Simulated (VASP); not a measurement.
# CdCuCl3: structure and properties in VASP, part 2 of 5

Wanted: the relaxed cell of CdCuCl3 and its properties. The cell is invented: it takes the structure of COD entry 1010123, CsCdCl3 (space group 221 there), with some of its atoms replaced by other elements, volume scaled by an estimate. It may not be a known or stable phase.

VASP 6.6.1, plane waves and PAW; the level of theory is named at each step.

So far, gap on the k-mesh (eV): step 2 (rough relaxation of the start cell) 1.12. The relaxed cell has a = 5.106 Å (conventional setting).

## Step 3: Full relaxation (r2SCAN)

Level of this step: r2SCAN; plane waves and PAW (Cd, Cu, Cl); invented cell (VASP).

Properties are meant for the cell that this level of theory prefers, so cell and atoms are relaxed first (ISIF = 3) until forces and stress are small; EDIFFG sets the threshold.

The input, INCAR:

```
SYSTEM = CdCuCl3
PREC = Accurate
ENCUT = 400
EDIFF = 1E-06
NELM = 100
ISMEAR = 0
SIGMA = 0.05
LREAL = .FALSE.
ALGO = Normal
METAGGA = R2SCAN
LASPH = .TRUE.
NBANDS = 28
LORBIT = 11
LWAVE = .FALSE.
LCHARG = .FALSE.
KPAR = 2
IBRION = 2
NSW = 60
ISIF = 3
EDIFFG = -0.01
```

The input, POSCAR:

```
CdCuCl3
1.0
    5.1056978519      0.0000000000      0.0000000000
    0.0000000000      5.1056978519      0.0000000000
    0.0000000000      0.0000000000      5.1056978519
Cd Cu Cl
1 1 3
Direct
    0.5000000000      0.5000000000      0.5000000000
    0.0000000000      0.0000000000      0.0000000000
    0.0000000000      0.5000000000      0.5000000000
    0.5000000000      0.0000000000      0.5000000000
    0.5000000000      0.5000000000      0.0000000000
```

The input, KPOINTS:

```
Automatic mesh
0
Gamma
5 5 5
0 0 0
```

Potentials, in the order of the species: Cd, Cu and Cl (PBE family, release 64).

Launch:

```sh
$ mpirun -np 2 vasp_std
```

Log:

```text
[banner, memory and clock lines left out]
running    2 mpi-ranks, on    1 nodes
 distrk:  each k-point on    1 cores,    2 groups
 distr:  one band on    1 cores,    1 groups

 POSCAR found type information on POSCAR CdCuCl
 POSCAR found :  3 types and       5 ions
 [... a notice as in an earlier step ...]

 LDA part: xc-table for (None), standard interpolation
 POSCAR, INCAR and KPOINTS ok, starting setup
 FFT: planning ... GRIDC
 FFT: planning ... GRID_SOFT
 FFT: planning ... GRID
 WAVECAR not read
 entering main loop
       N       E                     dE             d eps       ncg     rms          rms(c)
DAV:   1     0.322375333185E+03    0.32238E+03   -0.17571E+04   560   0.129E+03
DAV:   2    -0.151577088041E+02   -0.33753E+03   -0.32307E+03   588   0.341E+02
DAV:   3    -0.610021924069E+02   -0.45844E+02   -0.44727E+02   756   0.129E+02
DAV:   4    -0.628233674694E+02   -0.18212E+01   -0.18148E+01   688   0.245E+01
DAV:   5    -0.628846274324E+02   -0.61260E-01   -0.61246E-01   820   0.484E+00    0.100E+01
DAV:   6    -0.516235260248E+02    0.11261E+02   -0.10303E+01   612   0.395E+01    0.112E+01
DAV:   7    -0.512836779230E+02    0.33985E+00   -0.15639E+00   696   0.142E+01    0.755E+00
DAV:   8    -0.512899561658E+02   -0.62782E-02   -0.31271E-01   648   0.560E+00    0.175E+00
DAV:   9    -0.512970456355E+02   -0.70895E-02   -0.24947E-02   728   0.144E+00    0.311E-01
DAV:  10    -0.512980866822E+02   -0.10410E-02   -0.76127E-03   752   0.713E-01    0.132E-01
DAV:  11    -0.512983381454E+02   -0.25146E-03   -0.37054E-04   840   0.240E-01    0.750E-02
DAV:  12    -0.512984581008E+02   -0.11996E-03   -0.34071E-04   616   0.191E-01    0.244E-02
DAV:  13    -0.512984538573E+02    0.42434E-05   -0.32507E-05   712   0.675E-02    0.591E-03
DAV:  14    -0.512984547243E+02   -0.86695E-06   -0.27570E-06   496   0.142E-02
   1 F= -.51298455E+02 E0= -.51298455E+02  d E =-.512985E+02
 curvature:   0.00 expect dE= 0.000E+00 dE for cont linesearch  0.000E+00
 trial: gam= 0.00000 g(F)=  0.000E+00 g(S)=  0.183E-02 ort = 0.000E+00 (trialstep = 0.100E+01)
 search vector abs. value=  0.183E-02
 bond charge predicted
       N       E                     dE             d eps       ncg     rms          rms(c)
DAV:   1    -0.513216276027E+02   -0.23174E-01   -0.52491E-01   708   0.825E+00    0.112E+00
DAV:   2    -0.513019756692E+02    0.19652E-01   -0.11167E-01   696   0.423E+00    0.315E-01
DAV:   3    -0.512998754745E+02    0.21002E-02   -0.82578E-03   704   0.135E+00    0.279E-01
DAV:   4    -0.512995504165E+02    0.32506E-03   -0.76578E-04   712   0.258E-01    0.181E-01
DAV:   5    -0.512994288538E+02    0.12156E-03   -0.69691E-05   628   0.726E-02    0.269E-02
DAV:   6    -0.512994206732E+02    0.81805E-05   -0.87700E-06   672   0.246E-02    0.954E-03
DAV:   7    -0.512994211621E+02   -0.48886E-06   -0.46913E-07   364   0.571E-03
   2 F= -.51299421E+02 E0= -.51299421E+02  d E =-.966438E-03
 trial-energy change:   -0.000966  1 .order   -0.000925   -0.001826   -0.000024
 step:   1.0119(harm=  1.0136)  dis= 0.00000  next Energy=   -51.299421 (dE=-0.967E-03)
 reached required accuracy - stopping structural energy minimisation
```

Run time: 77 s. Hardware: 2 MPI ranks of AMD EPYC 7R43, shared host; peak memory 0.4 GiB; 2.5 min of CPU time.

OUTCAR, selected parts (step 3):

```text
  LATTYP: Found a simple cubic cell.
 ALAT       =     5.1056978519

The static configuration has the point symmetry O_h .

 Found     10 irreducible k-points:

   dimension x,y,z NGX =    36 NGY =   36 NGZ =   36
   dimension x,y,z NGXF=    72 NGYF=   72 NGZF=   72

   ENCUT  =  400.0 eV  29.40 Ry    5.42 a.u.   8.33  8.33  8.33*2*pi/ulx,y,z

   NELECT =      44.0000    total number of electrons

 E-fermi :   0.2134

 k-point     1 :       0.0000    0.0000    0.0000
  band No.  band energies     occupation
    ...
     18      -0.2149      2.00000
     19      -0.2149      2.00000
     20      -0.1955      2.00000
     21      -0.1955      2.00000
     22      -0.1955      2.00000
     23       1.0494      0.00000
     24       2.3413      0.00000
     25       8.2180      0.00000
     26       8.2180      0.00000
     27       8.2996      0.00000
    ...

 k-point     2 :       0.2000    0.0000    0.0000
  band No.  band energies     occupation
    ...
     18      -0.2036      2.00000
     19      -0.1948      2.00000
     20      -0.1696      2.00000
     21      -0.1557      2.00000
     22      -0.1557      2.00000
     23       1.4621      0.00000
     24       3.0951      0.00000
     25       6.7868      0.00000
     26       7.7297      0.00000
     27       7.7297      0.00000
    ...

  Total       -0.0033580     -0.0033580     -0.0033580     -0.0000000      0.0000000     -0.0000000
  in kB       -0.0407182     -0.0407182     -0.0407182     -0.0000000      0.0000000     -0.0000000
  external PRESSURE =      -0.0407182 kB  Pullay stress =       0.0000000 kB

  energy-cutoff  :      400.00
  volume of cell :      132.13
      direct lattice vectors                 reciprocal lattice vectors
     5.093326194 -0.000000000  0.000000000     0.196335354 -0.000000000  0.000000000
     0.000000000  5.093326194  0.000000000     0.000000000  0.196335354  0.000000000
    -0.000000000 -0.000000000  5.093326194    -0.000000000 -0.000000000  0.196335354

 POSITION                                       TOTAL-FORCE (eV/Angst)
 -----------------------------------------------------------------------------------
      2.54666      2.54666      2.54666        -0.000000     -0.000000      0.000000
      0.00000      0.00000      0.00000         0.000000      0.000000      0.000000
     -0.00000      2.54666      2.54666         0.000000      0.000000      0.000000
      2.54666     -0.00000      2.54666         0.000000      0.000000      0.000000
      2.54666      2.54666      0.00000         0.000000      0.000000      0.000000
 -----------------------------------------------------------------------------------
    total drift:                                0.000000      0.000000      0.000000

  FREE ENERGIE OF THE ION-ELECTRON SYSTEM (eV)
  ---------------------------------------------------
  free  energy   TOTEN  =       -51.2994211621 eV

  energy  without entropy=      -51.2994211621  energy(sigma->0) =      -51.29942116

 total charge
# of ion       s       p       d       tot
------------------------------------------
    1        0.312   0.263   9.651  10.226
    2        0.057   0.018   9.528   9.604
    3        1.606   3.561   0.000   5.167
    4        1.606   3.561   0.000   5.167
    5        1.606   3.561   0.000   5.167
--------------------------------------------------
tot          5.188  10.963  19.179  35.330

[... 3 parts as in an earlier step ...]

[... 7 further parts left out ...]
```

Relaxation path:

| step | energy less that of the first step (eV) | largest force (eV/Å) | pressure (GPa) | volume (Å³) |
| --- | --- | --- | --- | --- |
| 1 | 0.0000 | 0.0000 | -0.30 | 133.10 |
| 2 | -0.0010 | 0.0000 | 0.00 | 132.13 |

| conventional cell, symmetrised | before | after | change |
| --- | --- | --- | --- |
| a (Å) | 5.106 | 5.093 | -0.2 % |
| b (Å) | 5.106 | 5.093 | -0.2 % |
| c (Å) | 5.106 | 5.093 | -0.2 % |
| volume (Å³/atom) | 26.62 | 26.43 | -0.7 % |

The relaxed structure:

```xyz
5
Lattice="5.0933 0.0000 0.0000 0.0000 5.0933 0.0000 0.0000 0.0000 5.0933" Properties=species:S:1:pos:R:3 pbc="T T T"
Cd    2.5467    2.5467    2.5467
Cu    0.0000    0.0000    0.0000
Cl    0.0000    2.5467    2.5467
Cl    2.5467    0.0000    2.5467
Cl    2.5467    2.5467    0.0000
```

This step gave:

| Property | Result |
| --- | --- |
| free energy (TOTEN) | -51.2994 eV |
| Fermi energy | 0.2134 eV |
| pressure | -0.004072 GPa |
| valence top at k | 0.4, 0.4, 0 |
| SCF cycles over all ionic steps | 21 |
| gap on the k-mesh | 1.137 eV |
| least direct gap on the k-mesh | 1.245 eV |

It ends with forces that vanish by symmetry and a pressure of 0.00 GPa.

## Step 4: Single point with fields (r2SCAN)

A single point on the relaxed cell gives a clean self-consistent state, with density, ELF and potential written out.

Edit INCAR of step 3 so:

```diff
@@ -14,7 +14,5 @@
 LWAVE = .FALSE.
-LCHARG = .FALSE.
-KPAR = 2
-IBRION = 2
-NSW = 60
-ISIF = 3
-EDIFFG = -0.01
+LCHARG = .TRUE.
+ISIF = 2
+LELF = .TRUE.
+LVHAR = .TRUE.
```

Edit POSCAR of step 3 so:

```diff
@@ -2,5 +2,5 @@
 1.0
-    5.1056978519      0.0000000000      0.0000000000
-    0.0000000000      5.1056978519      0.0000000000
-    0.0000000000      0.0000000000      5.1056978519
+    5.0933261940      0.0000000000      0.0000000000
+    0.0000000000      5.0933261940      0.0000000000
+    0.0000000000      0.0000000000      5.0933261940
 Cd Cu Cl
```

KPOINTS is that of step 3.

Launch:

```sh
$ mpirun -np 2 vasp_std
```

Log:

```text
[banner, memory and clock lines left out]
running    2 mpi-ranks, on    1 nodes
 distrk:  each k-point on    2 cores,    1 groups
 distr:  one band on    1 cores,    2 groups

 POSCAR found type information on POSCAR CdCuCl
 POSCAR found :  3 types and       5 ions
 [... a notice as in an earlier step ...]

 LDA part: xc-table for (None), standard interpolation
 POSCAR, INCAR and KPOINTS ok, starting setup
 FFT: planning ... GRIDC
 FFT: planning ... GRID_SOFT
 FFT: planning ... GRID
 WAVECAR not read
 entering main loop
       N       E                     dE             d eps       ncg     rms          rms(c)
DAV:   1     0.324798761094E+03    0.32480E+03   -0.17446E+04   560   0.130E+03
DAV:   2    -0.152401764577E+02   -0.34004E+03   -0.32537E+03   612   0.341E+02
DAV:   3    -0.609440621653E+02   -0.45704E+02   -0.44721E+02   748   0.129E+02
DAV:   4    -0.627930931462E+02   -0.18490E+01   -0.18431E+01   660   0.248E+01
DAV:   5    -0.628679434397E+02   -0.74850E-01   -0.74829E-01   812   0.539E+00    0.102E+01
DAV:   6    -0.516199708557E+02    0.11248E+02   -0.10266E+01   624   0.395E+01    0.113E+01
DAV:   7    -0.512828829195E+02    0.33709E+00   -0.15721E+00   704   0.143E+01    0.761E+00
DAV:   8    -0.512887985682E+02   -0.59156E-02   -0.30905E-01   652   0.558E+00    0.175E+00
DAV:   9    -0.512957424766E+02   -0.69439E-02   -0.23699E-02   720   0.140E+00    0.314E-01
DAV:  10    -0.512967667925E+02   -0.10243E-02   -0.73113E-03   756   0.691E-01    0.130E-01
DAV:  11    -0.512970231098E+02   -0.25632E-03   -0.33265E-04   808   0.224E-01    0.731E-02
DAV:  12    -0.512971412048E+02   -0.11810E-03   -0.34204E-04   612   0.191E-01    0.251E-02
DAV:  13    -0.512971369982E+02    0.42066E-05   -0.35787E-05   744   0.707E-02    0.534E-03
DAV:  14    -0.512971378895E+02   -0.89132E-06   -0.22667E-06   472   0.122E-02
   1 F= -.51297138E+02 E0= -.51297138E+02  d E =-.121393E-17
```

Elapsed: 53 s, on 2 MPI ranks; peak memory 0.29 GiB.

OUTCAR, selected parts (step 4):

```text
  LATTYP: Found a simple cubic cell.
 ALAT       =     5.0933261940

The static configuration has the point symmetry O_h .

 Found     10 irreducible k-points:

   ENCUT  =  400.0 eV  29.40 Ry    5.42 a.u.   8.31  8.31  8.31*2*pi/ulx,y,z

   NELECT =      44.0000    total number of electrons

 E-fermi :   0.2144

 k-point     1 :       0.0000    0.0000    0.0000
  band No.  band energies     occupation
    ...
     18      -0.2143      2.00000
     19      -0.2143      2.00000
     20      -0.1952      2.00000
     21      -0.1952      2.00000
     22      -0.1952      2.00000
     23       1.0494      0.00000
     24       2.3416      0.00000
     25       8.2179      0.00000
     26       8.2179      0.00000
     27       8.3068      0.00000
    ...

 k-point     2 :       0.2000    0.0000    0.0000
  band No.  band energies     occupation
    ...
     18      -0.2035      2.00000
     19      -0.1949      2.00000
     20      -0.1696      2.00000
     21      -0.1557      2.00000
     22      -0.1557      2.00000
     23       1.4621      0.00000
     24       3.0953      0.00000
     25       6.7869      0.00000
     26       7.7297      0.00000
     27       7.7297      0.00000
    ...

  Total       -0.0164521     -0.0164521     -0.0164521      0.0000000      0.0000000      0.0000000
  in kB       -0.1994929     -0.1994929     -0.1994929      0.0000000      0.0000000      0.0000000
  external PRESSURE =      -0.1994929 kB  Pullay stress =       0.0000000 kB

  energy-cutoff  :      400.00
  volume of cell :      132.13
      direct lattice vectors                 reciprocal lattice vectors
     5.093326194  0.000000000  0.000000000     0.196335354  0.000000000  0.000000000
     0.000000000  5.093326194  0.000000000     0.000000000  0.196335354  0.000000000
     0.000000000  0.000000000  5.093326194     0.000000000  0.000000000  0.196335354

 POSITION                                       TOTAL-FORCE (eV/Angst)
 -----------------------------------------------------------------------------------
      2.54666      2.54666      2.54666         0.000000      0.000000      0.000000
      0.00000      0.00000      0.00000         0.000000      0.000000      0.000000
      0.00000      2.54666      2.54666         0.000000      0.000000      0.000000
      2.54666      0.00000      2.54666         0.000000      0.000000      0.000000
      2.54666      2.54666      0.00000         0.000000      0.000000      0.000000
 -----------------------------------------------------------------------------------
    total drift:                                0.000000      0.000000      0.000000

  FREE ENERGIE OF THE ION-ELECTRON SYSTEM (eV)
  ---------------------------------------------------
  free  energy   TOTEN  =       -51.2971378895 eV

  energy  without entropy=      -51.2971378895  energy(sigma->0) =      -51.29713789

 total charge
# of ion       s       p       d       tot
------------------------------------------
    1        0.312   0.263   9.651  10.226
    2        0.057   0.018   9.528   9.604
    3        1.606   3.560   0.000   5.166
    4        1.606   3.560   0.000   5.166
    5        1.606   3.560   0.000   5.166
--------------------------------------------------
tot          5.188  10.963  19.179  35.329

[... 5 parts as in an earlier step ...]

[... 5 further parts left out ...]
```

Numbers from this step:

```
SCF cycles          : 14
free energy (TOTEN) : -51.2971 eV
Fermi energy        : 0.2144 eV
pressure            : -0.01995 GPa
```

Valence electrons inside each PAW sphere by angular momentum. Sphere charges, by row:

| atom | s (e) | p (e) | d (e) | tot (e) |
| --- | --- | --- | --- | --- |
| Cd1 | 0.312 | 0.263 | 9.651 | 10.23 |
| Cu2 | 0.057 | 0.018 | 9.528 | 9.604 |
| Cl3 | 1.606 | 3.56 | 0 | 5.166 |
| Cl4 | 1.606 | 3.56 | 0 | 5.166 |
| Cl5 | 1.606 | 3.56 | 0 | 5.166 |

ELF in the ac plane at fractional y = 0.500, with atoms of Cd and Cl within 0.2 Å of it. It is the smooth field of the valence electrons, not physical close to the nuclei.

Ten even steps from '_' (0.01) to '@' (0.87), each cell a mean:
```
____..**@@@@%%**@@@@%%--____
______--##@@@@@@@@%%++..____
==::____--**######++..__..--
%%##--____..::::....__..++%%
@@@@##::....::::::....++%%@@
%%@@@@==..::____..::..##@@@@
==%%@@==....______::::##@@**
**@@@@==..::______::::##@@%%
@@@@%%--..::::..::....**@@@@
@@%%++..__..........__--##@@
**++..__..--======::____--**
::____..++%%@@@@@@##--____..
______++%%@@@@%%@@@@##::____
____::**@@@@**==%%@@%%==____
```
Columns run along a (5.1 Å), rows up along c (5.1 Å). Atoms in or near the plane, at fractional coordinates: Cd at (0.50, 0.50), Cl at (0.00, 0.50), Cl at (0.50, 0.00).

Electrostatic potential energy in the ac plane at fractional y = 0.500, with atoms of Cd and Cl within 0.2 Å of it. With pseudopotentials it is smooth inside the atoms' cores, unlike the true potential.

Values in eV, 14 rows by 14 columns, each cell a mean:
```
  6   6   6   5   0 -32 -77 -83 -60 -12   4   6   6   6
  6   6   6   6   3  -7 -33 -42 -20  -1   5   6   6   6
  6   6   6   6   4   2  -2  -4  -1   3   5   6   6   6
  3   4   5   5   3   1  -2  -3  -1   2   4   5   5   4
-17  -6   2   3   0  -5  -9 -10  -8  -3   2   3  -1 -12
-71 -43  -7   0  -4 -10 -12 -12 -11  -8  -1  -1 -20 -60
-84 -71 -18  -1  -6 -11 -12 -12 -12 -10  -3  -4 -42 -83
-83 -61 -13  -1  -5 -11 -12 -12 -12  -9  -2  -2 -33 -77
-41 -20  -1   2  -2  -8 -11 -11 -10  -5   1   2  -7 -32
 -1   2   4   4   2  -2  -5  -6  -4   0   3   4   3   0
  5   6   6   5   4   2  -1  -1   0   3   5   6   6   5
  6   6   6   6   4  -1 -13 -18  -7   2   5   6   6   6
  6   6   6   6   2 -20 -61 -71 -43  -6   4   6   6   6
  6   6   6   5  -1 -41 -83 -84 -71 -17   3   6   6   6
```
Columns run along a (5.1 Å; values clipped at the 3rd and 97th percentile), rows up along c (5.1 Å). Atoms in or near the plane, at fractional coordinates: Cd at (0.50, 0.50), Cl at (0.00, 0.50), Cl at (0.50, 0.00).

Valence density in the ac plane at fractional y = 0.500, with atoms of Cd and Cl within 0.2 Å of it. It is the smooth field of the valence electrons, not physical close to the nuclei.

Ten steps, logarithmic in the rise over the least value, from '_' (0.01 × 1e0 e/Å³) to '@' (8.97 × 1e0 e/Å³), each cell a mean:
```
______..--++**++**++::..____
______..--==++**++==::______
....____..--====--::..____..
--::......::----::......::::
++==--::::--++**==--..::==++
****==----**%%%%##==::--++**
==**++--==##@@@@%%**--==**++
++**++--==**@@@@%%++--==++**
**++==::::==**##**--::--==++
==--::....::====--::....----
..........::------::..__....
______..::==++++==--..______
______..--++******==::..____
______..==**++==**++--..____
```
Columns run along a (5.1 Å), rows up along c (5.1 Å). Atoms in or near the plane, at fractional coordinates: Cd at (0.50, 0.50), Cl at (0.00, 0.50), Cl at (0.50, 0.00).

In this run the pressure is -0.02 GPa, small enough to go on.

(Part 2 of 5 ends here.)

[Lines on the potential files, build, host, timing and source positions are cut from VASP's logs without a mark.]

[Logs are printed without paths, hosts, clocks, repeated set-up lines and the standing remarks that a program may print on its own settings, such as how far it seeks lower states.]

[Hosts, paths, dates, database ids (printed as entryN), source tags and the programs' standing remarks are cut or masked in the printed files.]

[A measured line is paired with the nearest computed mode of its activity, which favours agreement.]

[In band tables of VASP the shares of atoms and orbitals are scaled to a sum of 1 inside the atoms' spheres.]
